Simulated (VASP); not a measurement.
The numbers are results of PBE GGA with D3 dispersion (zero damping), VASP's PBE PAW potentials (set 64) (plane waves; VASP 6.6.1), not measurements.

The input files of a VASP run:

**KPOINTS**
```
Automatic mesh
0
gamma
 8 8 4
```

**POSCAR**
```
HfS2
1
    1.8097064484    -3.1345033015    -0.0000000000
    1.8097064484     3.1345033015     0.0000000000
    0.0000000000    -0.0000000000     5.8584083099
Hf S
1 2
Direct
  1.0000000000   1.0000000000   0.0000000000
  0.3333330000   0.6666670000   0.2474323453
  0.6666670000   0.3333330000   0.7525676547
```

### INCAR
```
# general
SYSTEM =HfS2
PREC   =Accurate
ENCUT  =520   # plane-wave cut-off (eV)
LREAL  =F   # projection in real space or not
LASPH  =T

# electronic loop
EDIFF  =1E-7
NELM   =100   # most electronic steps
ALGO   =Normal   # blocked Davidson
LMAXMIX=6   # l cut-off of mixed one-centre charges

# smearing
ISMEAR =-5

# functional
GGA    =PE
IVDW   =11   # D3, zero damping

# ions
ISIF   =2

# output
LWAVE  =F
LCHARG =T
LORBIT =11   # lm-projected
NEDOS  =601   # DOS grid

# other
LEFG   =T
```

POTCAR, in this order: Hf_pv S (PBE.64 set). Program: vasp_std.

What VASP printed:

File OSZICAR:
```
       N       E                     dE             d eps       ncg     rms          rms(c)
DAV:   1     0.973718065974E+02    0.97372E+02   -0.11193E+04  1050   0.131E+03
DAV:   2    -0.188587621268E+02   -0.11623E+03   -0.11434E+03  1344   0.263E+02
DAV:   3    -0.246143646740E+02   -0.57556E+01   -0.57454E+01  1491   0.526E+01
DAV:   4    -0.246822953520E+02   -0.67931E-01   -0.67918E-01  1374   0.673E+00
DAV:   5    -0.246838327960E+02   -0.15374E-02   -0.15372E-02  1520   0.917E-01    0.497E+01
DAV:   6    -0.229872359786E+02    0.16966E+01   -0.57245E+00  1260   0.120E+01    0.373E+01
DAV:   7    -0.229389237462E+02    0.48312E-01   -0.16987E+00  1421   0.824E+00    0.357E+00
DAV:   8    -0.228883402766E+02    0.50583E-01   -0.24552E-01  1260   0.320E+00    0.179E+00
DAV:   9    -0.228850551878E+02    0.32851E-02   -0.31291E-02  1481   0.112E+00    0.780E-01
DAV:  10    -0.228851163277E+02   -0.61140E-04   -0.28647E-03  1435   0.319E-01    0.308E-01
DAV:  11    -0.228852185969E+02   -0.10227E-03   -0.58331E-04  1449   0.149E-01    0.393E-01
DAV:  12    -0.228851725033E+02    0.46094E-04   -0.18204E-04  1386   0.740E-02    0.664E-02
DAV:  13    -0.228851741399E+02   -0.16367E-05   -0.84525E-06  1407   0.219E-02    0.104E-02
DAV:  14    -0.228851744120E+02   -0.27204E-06   -0.12726E-06  1495   0.728E-03    0.316E-03
DAV:  15    -0.228851744480E+02   -0.36069E-07   -0.82949E-08  1036   0.213E-03
   1 F= -.23531479E+02 E0= -.23531479E+02  d E =0.000000E+00
```

OUTCAR:
```
------------------------ aborting loop because EDIFF is reached ----------------------------------------
 Edisp (eV)   -0.64630
  FORCE on cell =-STRESS in cart. coord.  units (eV):
  Direction    XX          YY          ZZ          XY          YZ          ZX
  --------------------------------------------------------------------------------------
  Total      -0.00354    -0.00354     0.01284     0.00000    -0.00000    -0.00000
  in kB      -0.08542    -0.08542     0.30946     0.00000    -0.00000    -0.00000
  external pressure =        0.05 kB  Pullay stress =        0.00 kB
  volume of cell :       66.46
      direct lattice vectors                 reciprocal lattice vectors
     1.809706448 -3.134503302  0.000000000     0.276287903 -0.159514906  0.000000000
     1.809706448  3.134503302  0.000000000     0.276287903  0.159514906  0.000000000
     0.000000000  0.000000000  5.858408310     0.000000000  0.000000000  0.170694828
  FREE ENERGIE OF THE ION-ELECTRON SYSTEM (eV)
  ---------------------------------------------------
  free  energy   TOTEN  =       -23.5314794132 eV

  energy  without entropy=      -23.5314794132  energy(sigma->0) =      -23.53147941

 total charge

# of ion       s       p       d       tot
------------------------------------------
    1        0.311   6.528   1.439   8.278
    2        1.342   2.430   0.000   3.772
    3        1.342   2.430   0.000   3.772
--------------------------------------------------
tot          2.995  11.388   1.439  15.822

 Electric field gradients after diagonalization (V/A^2)
 (convention: |V_zz| > |V_xx| > |V_yy|)
----------------------------------------------------------------------
 ion       V_xx      V_yy      V_zz     asymmetry (V_yy - V_xx)/ V_zz
----------------------------------------------------------------------
   1      13.103    13.098   -26.201       0.000
   2       1.187     1.186    -2.372       0.000
   3       1.187     1.186    -2.372       0.000
```
(Selected blocks of OUTCAR.)

### OUTCAR
```
 val. band max:        3.3993868560   @ k =   0.0000   0.0000   0.0000

 cond. band min:       4.4013465643   @ k =   0.5000   0.0000   0.5000


 Fermi energy:         3.4122475280

 k-point     1 :       0.0000    0.0000    0.0000
  band No.  band energies     occupation
      1     -27.3804      2.00000
      2     -27.2658      2.00000
      3     -27.2658      2.00000
      4      -9.7597      2.00000
      5      -8.0242      2.00000
      6      -1.4516      2.00000
      7       0.6090      2.00000
      8       0.6090      2.00000
      9       3.2941      2.00000
     10       3.2941      2.00000
     11       3.3994      2.00000
     12       5.3521      0.00000
     13       5.3521      0.00000
     14       5.9336      0.00000
     15       8.7377      0.00000

 k-point     2 :       0.1250    0.0000    0.0000
  band No.  band energies     occupation
      1     -27.3748      2.00000
      2     -27.2953      2.00000
      3     -27.2725      2.00000
      4      -9.5789      2.00000
      5      -8.0530      2.00000
      6      -1.2258      2.00000
      7       0.4095      2.00000
      8       0.7010      2.00000
      9       2.2543      2.00000
     10       2.8893      2.00000
     11       3.3804      2.00000
     12       5.3223      0.00000
     13       5.8382      0.00000
     14       6.2125      0.00000
     15       8.3655      0.00000

 k-point     3 :       0.2500    0.0000    0.0000
  band No.  band energies     occupation
      1     -27.3674      2.00000
      2     -27.3593      2.00000
      3     -27.2884      2.00000
      4      -9.1101      2.00000
      5      -8.1185      2.00000
      6      -0.6679      2.00000
      7       0.1398      2.00000
      8       0.6765      2.00000
      9       0.8775      2.00000
     10       2.3269      2.00000
     11       2.8740      2.00000
     12       4.9631      0.00000
     13       6.5755      0.00000
     14       6.8082      0.00000
     15       8.8789      0.00000
...
```

Unless said otherwise, spin-orbit coupling is left out, though it shifts the bands of the heavy elements here.

The compound is HfS2 in the 1T layered structure. It was relaxed first.
